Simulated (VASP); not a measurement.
Input:

```
RuTe
1.0
    0.00000     3.27935     3.27935
    3.27935     0.00000     3.27935
    3.27935     3.27935     0.00000
Ru Te
1 1
Direct
  0.00000   0.00000   0.00000
  0.25000   0.25000   0.25000
```

Method: r2SCAN meta-GGA, VASP's PBE PAW potentials (set 64) (plane waves; VASP 6.6.1). Settings: no spin polarisation (magnetic states not tried), 400 eV cut-off, 9×9×9 Γ-centred mesh, first-order Methfessel-Paxton smearing of 0.10 eV, potentials Ru_pv Te.

Energy and stress use the plane-wave basis of the starting cell.

The ions, cell shape and volume are relaxed. What does this cell relax into?

```
RuTe
1.0
    0.00000     2.92393     2.92393
    2.92393     0.00000     2.92393
    2.92393     2.92393     0.00000
Ru Te
1 1
Direct
  0.00000   0.00000   0.00000
  0.25000   0.25000   0.25000
```
Space group F-43m (216), at a tolerance of 0.03 Å.

How do energy and volume change from the first to the last step?

The energy (σ→0) changes by -696.4 meV/atom and the volume by -29.1 %, in 7 ionic steps.

The structure was generated: RuTe was put into the zinc blende type (F-43m), which need not be its known phase. This run relaxes it. Symmetry was kept, so distortions that lower it aren't found.
